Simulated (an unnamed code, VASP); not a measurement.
# Cross-check of Na8Sr4Li10Si26O65 (glassy 67SiO2-13Li2O-10Na2O-10SrO (mol %)) between VASP and the unnamed code, part 2 of 2

Aim: how closely do two programs agree when they are given the same cell, functional and k mesh? Of the first pair: The structure shown is the start of the unnamed-code relaxation below; VASP solves that cell, so the two are compared at the walk's first step.

VASP 6.6.1 and the unnamed code.

So far. Step 3 (VASP: single point, PBE, start cell, pair 1): The run ends at a pressure of 5.36 GPa, with forces up to 5.7 eV/Å.

## (6) VASP: single point, PBE, relaxed cell, pair 2

Level of this step: PBE; plane waves and PAW (Si, Li_sv, Na_pv, Sr_sv, O) (VASP).

The same cell, functional, mesh and smearing now go to VASP, with its own data sets.

INCAR

```
SYSTEM = Na8Sr4Li10Si26O65
PREC = Accurate
ENCUT = 750
EDIFF = 1E-06
NELM = 120
ISMEAR = -1
SIGMA = 0.05
LREAL = Auto
ALGO = Normal
GGA = PE
NBANDS = 400
LORBIT = 11
LWAVE = .FALSE.
LCHARG = .FALSE.
ISIF = 2
LASPH = .TRUE.
GGA_COMPAT = .FALSE.
EFERMI = MIDGAP
NCORE = 4
```

POSCAR

```
Na8Sr4Li10Si26O65
1.0
   11.6609680000      0.0588530000     -0.0991640000
    0.0588530000     11.3252160000      0.0568000000
   -0.0991640000      0.0568000000     11.6215230000
Si Li Na Sr O
26 10 8 4 65
Direct
    0.2111500000      0.4720300000      0.1141000000
    0.7559000000      0.7638700000      0.4842900000
    0.0614900000      0.2593900000      0.8123900000
    0.1489100000      0.8529800000      0.3371400000
    0.2974400000      0.3509800000      0.7075300000
    0.8259400000      0.5299600000      0.1819600000
    0.2448500000      0.1804100000      0.4998400000
    0.4614100000      0.0679800000      0.9803500000
    0.9733900000      0.8742400000      0.5452700000
    0.2544100000      0.6161900000      0.7149800000
    0.1767800000      0.0617400000      0.1649300000
    0.6892000000      0.0234700000      0.8414300000
    0.8412900000      0.1103300000      0.4531300000
    0.4366200000      0.0000100000      0.4404100000
    0.6176200000      0.1268400000      0.5965100000
    0.9721200000      0.4443100000      0.9948400000
    0.1910400000      0.4158300000      0.3811600000
    0.5517500000      0.3673500000      0.6993900000
    0.7594000000      0.9384600000      0.2737300000
    0.6852600000      0.7738700000      0.7328000000
    0.9547900000      0.7852000000      0.1543200000
    0.4729400000      0.6957700000      0.8503600000
    0.5179500000      0.9037700000      0.1922500000
    0.7301100000      0.4926200000      0.4270300000
    0.3663700000      0.2621000000      0.1310400000
    0.3388800000      0.7597100000      0.4966200000
    0.8368700000      0.2950600000      0.6074000000
    0.0267500000      0.1859500000      0.5723200000
    0.5578600000      0.6419200000      0.5771400000
    0.7863400000      0.2668700000      0.8426600000
[... 77 atom lines left out ...]
    0.2951600000      0.5836100000      0.1217900000
    0.7013600000      0.6338100000      0.4646100000
    0.7206600000      0.8796300000      0.8235800000
    0.5933600000      0.0384800000      0.9402900000
    0.9802800000      0.8138300000      0.0227600000
    0.4119800000      0.8092900000      0.9019100000
```

KPOINTS

```
Automatic mesh
0
Gamma
1 1 1
0 0 0
```

The projector-augmented-wave data sets are Si, Li_sv, Na_pv, Sr_sv and O (PBE family, release 64).

Run with:

```bash
mpirun -np 16 vasp_gam
```

Log:

```text
[... set-up lines as in an earlier step ...]
 entering main loop
       N       E                     dE             d eps       ncg     rms          rms(c)
DAV:   1     0.892754970825E+04    0.89275E+04   -0.41090E+05   800   0.218E+03
DAV:   2     0.329890439547E+03   -0.85977E+04   -0.81016E+04   912   0.526E+02
DAV:   3    -0.819371603681E+03   -0.11493E+04   -0.11239E+04   872   0.206E+02
DAV:   4    -0.900225760723E+03   -0.80854E+02   -0.79933E+02  1040   0.541E+01
[...]
DAV:  18    -0.794054540846E+03    0.10386E-04   -0.19562E-04  1032   0.300E-02    0.197E-02
DAV:  19    -0.794054539416E+03    0.14297E-05   -0.25329E-05   976   0.123E-02    0.101E-02
DAV:  20    -0.794054538719E+03    0.69715E-06   -0.72213E-06   872   0.829E-03
   1 F= -.79405454E+03 E0= -.79405454E+03  d E =-.122046E-15
```

Parts of OUTCAR (step 6):

```text
  Total        0.3803165      0.2446987     -0.1287416     -0.0443830     -0.0670650      0.3119937
  in kB        0.3970684      0.2554770     -0.1344123     -0.0463380     -0.0700190      0.3257362
  external PRESSURE =       0.1727110 kB  Pullay stress =       0.0000000 kB

 POSITION                                       TOTAL-FORCE (eV/Angst)
 -----------------------------------------------------------------------------------
      2.47868      5.36475      1.33189        -0.049624     -0.032675     -0.009527
      8.81146      8.72299      5.59662        -0.052546     -0.006992     -0.024917
      0.65174      2.98741      9.44984         0.013730      0.046011      0.057271
      1.75320      9.68810      3.95176         0.015167     -0.006126     -0.000259
      3.41893      4.03262      8.21302         0.001112     -0.002077      0.012889
      9.64441      6.06086      2.06285         0.059340      0.005284      0.025298
      2.81624      2.08598      5.79487         0.051319      0.036415     -0.050658
[...]
7.18413      5.00299      4.29635        -0.060850     -0.050468     -0.037156
      6.43111      0.55229      5.78463        -0.018905      0.016794      0.004357
      9.32702      5.05039      6.18568         0.011727     -0.016376      0.038687
      7.64070     10.79644      2.12435        -0.019647     -0.003977      0.002281
      1.85245      4.88157      2.79082         0.019355      0.014518      0.002092
     10.20442     10.17448      2.34767        -0.001155     -0.027315      0.012547
[...]
-----------------------------------------------------------------------------------
    total drift:                               -0.036981     -0.004151     -0.007920

  FREE ENERGIE OF THE ION-ELECTRON SYSTEM (eV)
  ---------------------------------------------------
  free  energy   TOTEN  =      -794.0545387189 eV

  energy  without entropy=     -794.0545387189  energy(sigma->0) =     -794.05453872

[... 1 part as in an earlier step ...]

[... 2 further parts left out ...]
[key lines of the parts left out:]
E-fermi :   3.3152
```

The run ends at a pressure of 0.02 GPa, with forces up to 0.097 eV/Å.

## (7) Side by side

What differs besides the data sets and the points named for the pairs above, as far as they apply: the data sets hold 636 valence electrons in the unnamed code (on its default PAW (the set named soft_2) files) and 620 in VASP; the cutoff is 420 eV in the unnamed code and 750 eV in VASP (PREC = Accurate, projectors in real space). Total energies have different zeros and are not compared.

Compared:

| quantity | unnamed code | VASP | difference |
| --- | --- | --- | --- |
| pressure (GPa) | -0.02 | 0.02 | -0.03 |
| gap on the k mesh (eV) | 3.801 | 3.798 | +0.003 |

Forces on 7 of the 113 atoms, those with the largest forces and the largest differences (eV/Å; atoms numbered as in POSCAR):

| atom | unnamed code x, y, z | VASP x, y, z |
| --- | --- | --- |
| Si3 | -0.003, 0.005, 0.025 | 0.014, 0.046, 0.057 |
| Si7 | -0.016, 0.005, -0.006 | 0.051, 0.036, -0.051 |
| Si8 | 0.005, 0.007, -0.005 | 0.065, -0.003, 0.051 |
| Si11 | -0.008, 0.004, 0.010 | 0.066, 0.013, 0.069 |
| O61 | -0.011, -0.007, -0.008 | -0.061, -0.050, -0.037 |
| O68 | 0.005, 0.003, -0.004 | 0.052, 0.050, -0.007 |
| O70 | -0.004, 0.001, -0.009 | -0.079, -0.003, -0.042 |

The forces differ by 24 meV/Å r.m.s., where the r.m.s. force is 0.007 eV/Å in the unnamed code and 0.026 eV/Å in VASP: the atoms lie near their places of rest in the unnamed code, so a percentage would say little (all taken over all components). A gap on the mesh is an upper bound, since the band edges may lie between its points.

## (8) What came out

```json
{"r.m.s. force difference (single point, PBE, start cell, pair 1)": "2.1 % of the r.m.s. force", "r.m.s. force difference (single point, PBE, relaxed cell, pair 2)": "24 meV/Å"}
```

The r.m.s. force difference is 24 meV/Å (single point, PBE, relaxed cell, pair 2), beyond the 12 meV/Å picked in this series as the mark of a large difference. The data sets hold unlike numbers of valence electrons (636 in the unnamed code and 620 in VASP), so part of the differences may come from the potentials. What causes the difference of the single point, PBE, relaxed cell, pair 2 pair stays open here. How closely two codes agree says nothing of how well the functional describes the real material.

[Lines on the potential files, build, host, timing and source positions are cut from VASP's logs without a mark.]

[Logs are printed without paths, hosts, clocks, repeated set-up lines and the standing remarks that a program may print on its own settings, such as how far it seeks lower states.]

[Hosts, paths, dates, database ids (printed as entryN), source tags and the programs' standing remarks are cut or masked in the printed files.]

[VASP runs that did not converge can be left out without a line of their own.]
